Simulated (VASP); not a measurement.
Calculation: PBE GGA, VASP's PBE PAW potentials (set 64) (plane waves; VASP).

The input files of a VASP run:

**KPOINTS**
```
Automatic mesh
0
Gamma
7 7 3
0 0 0
```

**INCAR**
```
ISIF = 2   # forces and stress, cell fixed
NELMIN = 4
IBRION = 2
EDIFFG = -0.03   # ionic stop
NSW = 20   # most ionic steps
LCHARG = .FALSE.
ENCUT = 400   # plane-wave cut-off (eV)
LMAXMIX = 6   # l cut-off of mixed one-centre charges
LREAL = .FALSE.   # projection in real space or not
NELM = 100
PREC = Normal
SYSTEM = HgS
LASPH = .TRUE.   # aspherical one-centre terms
ALGO = Fast
GGA = PE   # PBE
ISMEAR = 0
EDIFF = 1E-5
SIGMA = 0.05   # width (eV)
LWAVE = .FALSE.
```

### POSCAR
```
HgS
1
    4.4276346551     0.0000000000     0.0000000000
   -2.2138173275     3.8344436741     0.0000000000
    0.0000000000     0.0000000000     9.7264067983
Hg S
3 3
Direct
  0.2415500000   0.0000000000   0.6666670000
  0.0000000000   0.2415500000   0.3333330000
  0.7584500000   0.7584500000   0.0000000000
  0.5434900000   0.0000000000   0.1666670000
  0.0000000000   0.5434900000   0.8333330000
  0.4565100000   0.4565100000   0.5000000000
```

POTCAR, in this order: Hg S (PBE.64 set). Program: vasp_std.

The resulting files:

**OSZICAR**
```
       N       E                     dE             d eps       ncg     rms          rms(c)
DAV:   1     0.338865602742E+03    0.33887E+03   -0.22160E+04  1280   0.123E+03
DAV:   2     0.465146694936E+01   -0.33421E+03   -0.32733E+03  1456   0.323E+02
DAV:   3    -0.152840133773E+02   -0.19935E+02   -0.19834E+02  1576   0.774E+01
DAV:   4    -0.155383412710E+02   -0.25433E+00   -0.25417E+00  1400   0.917E+00
DAV:   5    -0.155433499918E+02   -0.50087E-02   -0.50082E-02  1576   0.126E+00    0.158E+01
RMM:   6    -0.136995680246E+02    0.18438E+01   -0.49206E+00  1280   0.107E+01    0.122E+01
RMM:   7    -0.136922103913E+02    0.73576E-02   -0.16681E+00  1280   0.463E+00    0.457E+00
RMM:   8    -0.136758398759E+02    0.16371E-01   -0.12859E-01  1282   0.185E+00    0.171E+00
RMM:   9    -0.136772471449E+02   -0.14073E-02   -0.42018E-02  1282   0.105E+00    0.547E-01
RMM:  10    -0.136777334066E+02   -0.48626E-03   -0.13051E-02  1336   0.583E-01    0.178E-01
RMM:  11    -0.136777981703E+02   -0.64764E-04   -0.15566E-03  1282   0.257E-01    0.364E-02
RMM:  12    -0.136778416600E+02   -0.43490E-04   -0.42421E-04  1317   0.112E-01    0.213E-02
RMM:  13    -0.136778480058E+02   -0.63458E-05   -0.68536E-05  1188   0.526E-02
   1 F= -.13677848E+02 E0= -.13677848E+02  d E =-.136778E+02
```

File OUTCAR:
```
------------------------ aborting loop because EDIFF is reached ----------------------------------------
  FORCE on cell =-STRESS in cart. coord.  units (eV):
  Direction    XX          YY          ZZ          XY          YZ          ZX
  --------------------------------------------------------------------------------------
  Total       -0.0037664     -0.0037664     -0.0353691     -0.0000000      0.0000000      0.0000000
  in kB       -0.0365435     -0.0365435     -0.3431687     -0.0000000      0.0000000      0.0000000
  external PRESSURE =      -0.1387519 kB  Pullay stress =       0.0000000 kB
  volume of cell :      165.13
      direct lattice vectors                 reciprocal lattice vectors
     4.427634655  0.000000000  0.000000000     0.225854226  0.130397013  0.000000000
    -2.213817328  3.834443674  0.000000000     0.000000000  0.260794025  0.000000000
     0.000000000  0.000000000  9.726406798     0.000000000  0.000000000  0.102812891
  FREE ENERGIE OF THE ION-ELECTRON SYSTEM (eV)
  ---------------------------------------------------
  free  energy   TOTEN  =       -13.6778480058 eV

  energy  without entropy=      -13.6778480058  energy(sigma->0) =      -13.67784801

 reached required accuracy - stopping structural energy minimisation
```
(Selected blocks of OUTCAR.)

**OUTCAR**
```
 val. band max:        0.8984546422   @ k =   0.0000   0.0000   0.3333

 cond. band min:       2.6137734261   @ k =   0.0000   0.0000   0.0000


 Fermi energy:         1.1592390811

 k-point     1 :       0.0000    0.0000    0.0000
  band No.  band energies     occupation
      1     -11.7440      2.00000
      2     -10.8913      2.00000
      3     -10.8912      2.00000
      4      -5.9514      2.00000
      5      -5.9514      2.00000
      6      -5.4671      2.00000
      7      -5.4148      2.00000
      8      -5.4148      2.00000
      9      -5.1984      2.00000
     10      -5.0613      2.00000
     11      -4.9785      2.00000
     12      -4.9785      2.00000
     13      -4.7683      2.00000
     14      -4.7682      2.00000
     15      -4.7331      2.00000
     16      -4.7331      2.00000
     17      -4.6510      2.00000
     18      -4.6431      2.00000
     19      -2.7205      2.00000
     20      -2.7205      2.00000
     21      -0.7734      2.00000
     22      -0.6554      2.00000
     23      -0.3213      2.00000
     24      -0.3213      2.00000
     25       0.7846      2.00000
     26       0.8734      2.00000
     27       0.8734      2.00000
     28       2.6138      0.00000
     29       4.3531      0.00000
     30       4.3532      0.00000
     31       5.5893      0.00000
     32       5.5893      0.00000

 k-point     2 :       0.1429    0.0000    0.0000
  band No.  band energies     occupation
      1     -11.6841      2.00000
      2     -10.8896      2.00000
      3     -10.8702      2.00000
      4      -5.9734      2.00000
      5      -5.9573      2.00000
      6      -5.4382      2.00000
      7      -5.3923      2.00000
      8      -5.3518      2.00000
      9      -5.1899      2.00000
     10      -5.0210      2.00000
     11      -4.9656      2.00000
     12      -4.9603      2.00000
     13      -4.7711      2.00000
     14      -4.7650      2.00000
     15      -4.7426      2.00000
     16      -4.7178      2.00000
...
```

Without a dispersion term in the relaxation, distances and binding between the weakly bound layers, chains or molecules are unreliable, and so is what depends on them. Unless said otherwise, spin-orbit coupling is left out, though it shifts the bands of the heavy elements here.

The structure comes from a computed database's HgS entry (P3_221), a phase known from measurement. It was relaxed first.
